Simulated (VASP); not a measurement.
All values below come from PBEsol GGA, VASP's PBE PAW potentials (set 64) (plane waves; VASP 6.6.1).

VASP ran on this input.

**POSCAR**
```
PbI2
1
    1.7483743515    -3.0283068263     0.0000000000
    1.7483743515     3.0283068263    -0.0000000000
   -0.0000000000     0.0000000000     6.7813961434
Pb I
1 2
Direct
  0.0000000000   0.0000000000   0.0000000000
  0.3333330000   0.6666670000   0.3198682197
  0.6666670000   0.3333330000   0.6801317803
```

KPOINTS:
```
Automatic mesh
0
gamma
10 10 5
```

**INCAR**
```
# general
SYSTEM =PbI2
PREC   =Accurate
ENCUT  =500
LREAL  =.False.
LASPH  =.True.

# electronic loop
EDIFF  =1E-6
NELM   =100
ALGO   =Normal
LMAXMIX=4

# smearing
ISMEAR =1
SIGMA  =0.1

# functional
GGA    =PS

# ions
IBRION =2
NSW    =40
ISIF   =3
EDIFFG =-0.02
PSTRESS=300

# output
LWAVE  =.False.
LCHARG =.False.
```

POTCAR, in this order: Pb_d I (PBE.64 set). Program: vasp_std.

The run wrote:

**OSZICAR**
```
       N       E                     dE             d eps       ncg     rms          rms(c)
DAV:   1     0.243075238952E+03    0.24308E+03   -0.12761E+04  2104   0.154E+03
DAV:   2     0.173299865467E+02   -0.22575E+03   -0.22010E+03  2172   0.368E+02
DAV:   3    -0.539368126242E+01   -0.22724E+02   -0.21734E+02  2758   0.117E+02
DAV:   4    -0.630605783622E+01   -0.91238E+00   -0.89632E+00  2808   0.223E+01
DAV:   5    -0.632840093939E+01   -0.22343E-01   -0.22334E-01  2862   0.363E+00    0.127E+01
DAV:   6    -0.626502819356E+01    0.63373E-01   -0.92994E-02  2954   0.333E+00    0.766E+00
DAV:   7    -0.625324376960E+01    0.11784E-01   -0.10311E-01  2460   0.245E+00    0.431E-01
DAV:   8    -0.625129799548E+01    0.19458E-02   -0.17699E-02  2350   0.136E+00    0.260E-01
DAV:   9    -0.625133587578E+01   -0.37880E-04   -0.81358E-04  2674   0.229E-01    0.129E-01
DAV:  10    -0.625133351985E+01    0.23559E-05   -0.52966E-05  2474   0.577E-02    0.505E-02
DAV:  11    -0.625133149735E+01    0.20225E-05   -0.10433E-05  2486   0.217E-02    0.495E-03
DAV:  12    -0.625133155050E+01   -0.53149E-07   -0.18422E-06  1738   0.160E-02
   1 F= 0.71946987E+01 E0= 0.71947961E+01  d E =0.719470E+01
```

OUTCAR:
```
------------------------ aborting loop because EDIFF is reached ----------------------------------------
  FORCE on cell =-STRESS in cart. coord.  units (eV):
  Direction    XX          YY          ZZ          XY          YZ          ZX
  --------------------------------------------------------------------------------------
  Total       13.4439001     13.4441986     13.4711887     -0.0000000     -0.0000000      0.0000000
  in kB      299.9524719    299.9591319    300.5613207     -0.0000000     -0.0000000      0.0000000
  external PRESSURE =       0.1576415 kB  Pullay stress =     300.0000000 kB
  volume of cell :       71.81
      direct lattice vectors                 reciprocal lattice vectors
     1.748374352 -3.028306826  0.000000000     0.285979944 -0.165108765  0.000000000
     1.748374352  3.028306826  0.000000000     0.285979944  0.165108765  0.000000000
     0.000000000  0.000000000  6.781396143     0.000000000  0.000000000  0.147462260
  FREE ENERGIE OF THE ION-ELECTRON SYSTEM (eV)
  ---------------------------------------------------
  free  energy   TOTEN  =        -6.2513315505 eV

  energy  without entropy=       -6.2510394675  energy(sigma->0) =       -6.25123419
  enthalpy is  TOTEN    =         7.1946987397 eV   P V=       13.4460302902

 reached required accuracy - stopping structural energy minimisation
```
(Selected blocks of OUTCAR.)

Without a dispersion term in the relaxation, distances and binding between the weakly bound layers, chains or molecules are unreliable, and so is what depends on them.

The compound is PbI2 in the 1T layered structure. It was relaxed first under an external pressure of 30 GPa.
